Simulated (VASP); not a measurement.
Data:

```xyz
12
Lattice="3.1668 0.0000 0.0000 0.0000 3.1668 0.0000 0.0000 0.0000 28.4981" Properties=species:S:1:pos:R:3 pbc="T T T"
Ta     0.0000     1.5834     8.6508
Ta     1.5834     0.0000    10.8901
Ta     0.0000     1.5834    13.1294
Ta     1.5834     0.0000    15.3687
Ta     0.0000     1.5834    17.6080
Ta     1.5834     0.0000    19.8472
C      0.0000     1.5834    10.8901
C      1.5834     0.0000     8.6508
C      0.0000     1.5834    15.3687
C      1.5834     0.0000    13.1294
C      0.0000     1.5834    19.8472
C      1.5834     0.0000    17.6080
```

These are PBE GGA, VASP's PBE PAW potentials (set 64) (plane waves; VASP) values and carry that method's errors. Numerical set-up: PREC = Normal, EDIFF = 1E-5, 450 eV cut-off, 9×9×1 Γ-centred mesh, first-order Methfessel-Paxton smearing of 0.10 eV, potentials Ta_pv C.

Problem. The ions are relaxed. Which structure does the run end with?

Solution. 
```xyz
12
Lattice="3.1668 0.0000 0.0000 0.0000 3.1668 0.0000 0.0000 0.0000 28.4981" Properties=species:S:1:pos:R:3 pbc="T T T"
Ta     0.0000     1.5834     8.7949
Ta     1.5834     3.1668    10.9363
Ta     0.0000     1.5834    13.0972
Ta     1.5834     0.0000    15.4009
Ta     0.0000     1.5834    17.5618
Ta     1.5834     3.1668    19.7032
C      3.1668     1.5834    10.8749
C      1.5834     0.0000     8.5943
C      0.0000     1.5834    15.3444
C      1.5834     3.1668    13.1537
C      0.0000     1.5834    19.9037
C      1.5834     0.0000    17.6232
```

Problem. How much energy does the relaxation gain?

Solution. The energy (σ→0) changes by -49.4 meV/atom, in 12 ionic steps.

The cell is a thin slab with vacuum, built from TaC (rock salt): (100) face.
